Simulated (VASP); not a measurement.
Output of a VASP run:

OSZICAR:
```
       N       E                     dE             d eps       ncg     rms          rms(c)
DAV:   1     0.530536823266E+03    0.53054E+03   -0.30638E+04  1098   0.114E+03
DAV:   2    -0.386777708434E+02   -0.56921E+03   -0.55609E+03  1040   0.388E+02
DAV:   3    -0.656736399844E+02   -0.26996E+02   -0.26188E+02  1126   0.785E+01
DAV:   4    -0.661916583328E+02   -0.51802E+00   -0.51673E+00  1100   0.101E+01
DAV:   5    -0.662026388585E+02   -0.10981E-01   -0.10976E-01  1235   0.142E+00    0.372E+01
DAV:   6    -0.635822380724E+02    0.26204E+01   -0.19519E+01  1066   0.256E+01    0.909E+00
DAV:   7    -0.632253900666E+02    0.35685E+00   -0.23451E+00  1072   0.863E+00    0.845E+00
DAV:   8    -0.631261381567E+02    0.99252E-01   -0.34687E-01  1024   0.329E+00    0.726E-01
DAV:   9    -0.631245013051E+02    0.16369E-02   -0.15183E-02  1131   0.621E-01    0.467E-01
DAV:  10    -0.631239576411E+02    0.54366E-03   -0.24629E-03  1048   0.308E-01    0.126E-01
DAV:  11    -0.631239408358E+02    0.16805E-04   -0.20221E-04  1099   0.804E-02    0.561E-02
DAV:  12    -0.631239420335E+02   -0.11977E-05   -0.10753E-05  1006   0.186E-02    0.124E-02
DAV:  13    -0.631239387303E+02    0.33032E-05   -0.21943E-06   592   0.896E-03    0.394E-03
DAV:  14    -0.631239384678E+02    0.26254E-06   -0.33527E-07   530   0.317E-03
   1 F= -.63123938E+02 E0= -.63123859E+02  d E =-.158984E-03
```

**OUTCAR**
```
------------------------ aborting loop because EDIFF is reached ----------------------------------------
  FORCE on cell =-STRESS in cart. coord.  units (eV):
  Direction    XX          YY          ZZ          XY          YZ          ZX
  --------------------------------------------------------------------------------------
  Total       13.4655750     13.4655750     13.4655750      0.0000000      0.0000000      0.0000000
  in kB      219.5744807    219.5744807    219.5744807      0.0000000      0.0000000      0.0000000
  external PRESSURE =     219.5744807 kB  Pullay stress =       0.0000000 kB
  volume of cell :       98.25
      direct lattice vectors                 reciprocal lattice vectors
     4.614428000  0.000000000  0.000000000     0.216711584  0.000000000  0.000000000
     0.000000000  4.614428000  0.000000000     0.000000000  0.216711584  0.000000000
     0.000000000  0.000000000  4.614428000     0.000000000  0.000000000  0.216711584
 POSITION                                       TOTAL-FORCE (eV/Angst)
 -----------------------------------------------------------------------------------
      0.74948      1.55774      3.05669        -0.175221      0.175221     -0.175221
      1.55774      3.05669      0.74948         0.175221     -0.175221     -0.175221
      3.05669      0.74948      1.55774        -0.175221     -0.175221      0.175221
      3.86495      3.86495      3.86495         0.175221      0.175221      0.175221
      4.01727      2.90437      1.71006        -0.319282      0.319282     -0.319282
      2.90437      1.71006      4.01727         0.319282     -0.319282     -0.319282
      1.71006      4.01727      2.90437        -0.319282     -0.319282      0.319282
      0.59715      0.59715      0.59715         0.319282      0.319282      0.319282
 -----------------------------------------------------------------------------------
    total drift:                                0.000001      0.000001      0.000000
  FREE ENERGIE OF THE ION-ELECTRON SYSTEM (eV)
  ---------------------------------------------------
  free  energy   TOTEN  =       -63.1239384678 eV

  energy  without entropy=      -63.1237794833  energy(sigma->0) =      -63.12385898
```
(Selected blocks of OUTCAR.)

### POSCAR
```
SiRu
1
    4.6144280000     0.0000000000     0.0000000000
    0.0000000000     4.6144280000     0.0000000000
    0.0000000000     0.0000000000     4.6144280000
Si Ru
4 4
Direct
  0.1624200000   0.3375800000   0.6624200000
  0.3375800000   0.6624200000   0.1624200000
  0.6624200000   0.1624200000   0.3375800000
  0.8375800000   0.8375800000   0.8375800000
  0.8705900000   0.6294100000   0.3705900000
  0.6294100000   0.3705900000   0.8705900000
  0.3705900000   0.8705900000   0.6294100000
  0.1294100000   0.1294100000   0.1294100000
```

Task: Write an INCAR and KPOINTS that could have produced this output.

Result: One answer among several that fit: the input of the run itself, PBE GGA, plane waves, VASP's PBE PAW potentials (set 64).

**INCAR**
```
! general
SYSTEM   =  SiRu
PREC     =  Accurate
ENCUT    =  300
LREAL    =  .FALSE.
LASPH    =  .TRUE.   ! aspherical one-centre terms

! electronic loop
EDIFF    =  1E-6
NELM     =  100
ALGO     =  Normal
LMAXMIX  =  4   ! l cut-off of mixed one-centre charges

! smearing
ISMEAR   =  -1   ! Fermi-Dirac
SIGMA    =  0.02   ! width (eV)

! functional
GGA      =  PE   ! PBE

! ions
ISIF     =  2   ! forces and stress, cell fixed

! output
LWAVE    =  .FALSE.
LCHARG   =  .FALSE.
```

File KPOINTS:
```
Automatic mesh
0
G
 4 4 4
0 0 0
```

POTCAR, in this order: Si Ru_pv (PBE.64 set). Program: vasp_std.

At this cut-off the stress carries a Pulay error, which pulls relaxed volumes low.

The structure comes from a computed database's SiRu entry; how it stands against other phases isn't given here. The cell was not relaxed at this level, and its volume differs by -5.9 % from the start's.
